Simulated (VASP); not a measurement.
Input of a VASP 6.6.1 run:

INCAR

```
  ALGO = Normal
  DIPOL = 0.5 0.5 0.617
  EDIFF = 1E-6
  ENCUT = 520
  GGA = PS
  IDIPOL = 3
  ISIF = 2
  ISMEAR = 0
  IVDW = 13
  LASPH = True
  LCHARG = True
  LDIPOL = True
  LELF = True
  LREAL = False
  LVACPOTAV = True
  LVHAR = True
  LWAVE = False
  NBANDS = 26
  NELM = 100
  PREC = Accurate
  SIGMA = 0.04
```

File KPOINTS:

```
k-points
0
Gamma
  12 12 1
```

The input POSCAR:

```
Hf2CO2
1.0
    3.1251712072      0.0000000000      0.0000000000
   -1.5625856036      2.7064776566      0.0000000000
    0.0000000000      0.0000000000     25.9000000000
O Hf C
2 2 1
Direct
    0.3333333333      0.6666666667      0.5252122199
    0.6666666667      0.3333333333      0.7081162901
    0.6666666667      0.3333333333      0.5631738282
    0.3333333333      0.6666666667      0.6699347344
    0.0000000000      0.0000000000      0.6165509809
```

Potentials or basis: VASP PAW PBE potentials, release 64 (O, Hf_pv, C).

Command:

```bash
$ cat potpaw_PBE.64/O/POTCAR potpaw_PBE.64/Hf_pv/POTCAR potpaw_PBE.64/C/POTCAR > POTCAR
$ mpirun -np 1 vasp_std > vasp.out
```

Problem. Predict the dispersion energy per atom.

Solution. -0.085 eV.

Problem. Estimate the band gap on the k mesh.

Solution. 0.61 eV, indirect (least direct gap 1.64 eV).

Problem. Estimate the ionisation potential of the upper face.

Solution. 5.66 eV.

Forces on the atoms (eV/Å):
```
O    0.000  0.000  0.097
O    0.000  0.000 -0.194
Hf   0.000  0.000 -0.056
Hf   0.000  0.000  0.143
C    0.000  0.000  0.010
```

Caveat: the PAW data sets were made with another functional, which shifts forces and pressure a little; spin-orbit coupling is left out, which moves the levels of the heavy elements. PBEsol gaps usually lie below the measured ones, often by a third to a half.

Timing: the PBEsol+D4 single point behind this (5 atoms in its input) took 2.4 min (wall time) on one MPI rank of Intel Xeon Platinum 8259CL (Skylake/Cascade Lake). The host was shared, so the time is rough.
